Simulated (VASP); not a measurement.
Input:

```xyz
5
Lattice="4.2071 0.0000 0.0000 -2.1036 3.6435 0.0000 0.0000 0.0000 5.1890" Properties=species:S:1:pos:R:3 pbc="T T T"
Al     0.0000     0.0000     0.0000
Al     0.0000     2.4290     3.3564
Al     2.1036     1.2145     1.8326
Pt     0.0000     2.4290     0.8620
Pt     2.1036     1.2145     4.3269
```

Calculation: PW91 GGA, VASP's PBE PAW potentials (set 64) (plane waves; VASP). Run with 400 eV cut-off, 8×8×6 Γ-centred mesh, first-order Methfessel-Paxton smearing of 0.10 eV, potentials Al Pt.

Q: Give the force on each atom (eV/Å).

A: 
| atom | Fx | Fy | Fz |
|---|---|---|---|
| Al1 | 0.000 | 0.000 | 0.000 |
| Al2 | 0.000 | 0.000 | -0.057 |
| Al3 | 0.000 | 0.000 | 0.057 |
| Pt4 | 0.000 | 0.000 | 0.050 |
| Pt5 | 0.000 | 0.000 | -0.050 |

Q: Give the stress tensor in GPa (positive for a compressed cell).

A: 
```
4.40  0.00  0.00
0.00  4.40  0.00
0.00  0.00  4.77
```
The pressure is its mean diagonal, 4.53 GPa.

The structure comes from a computed database's Al3Pt2 entry (P-3m1); how it stands against other phases isn't given here. The cell was not relaxed at this level. The run is one of a series of settings (GGA = 91 against the base run), some of them coarse on purpose. The electron count is odd and the run is not spin-polarised, which forces a metal.
